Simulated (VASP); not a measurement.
Data:

```
CaO
1.0
    0.00000     2.38803     2.38803
    2.38803     0.00000     2.38803
    2.38803     2.38803     0.00000
Ca O
1 1
Direct
  0.00000   0.00000   0.00000
  0.48953   0.48953   0.51047
```

These are PBEsol GGA, VASP's PBE PAW potentials (set 64) (plane waves; VASP) values and carry that method's errors. Numerical set-up: 600 eV cut-off, 10×10×10 Γ-centred mesh, Gaussian smearing of 0.050 eV, potentials Ca_sv O.

Problem. Which forces act on the atoms, in eV/Å?

Solution. 
| atom | Fx | Fy | Fz |
|---|---|---|---|
| Ca1 | 0.000 | 0.000 | -0.163 |
| O2 | 0.000 | 0.000 | 0.163 |

Problem. Give the stress tensor in GPa (positive for a compressed cell).

Solution. 
```
-0.12   0.00   0.00
 0.00  -0.12   0.00
 0.00   0.00   0.30
```
The pressure is its mean diagonal, 0.02 GPa.

The compound is CaO in the rock salt structure. This cell was strained or had an atom moved on purpose.
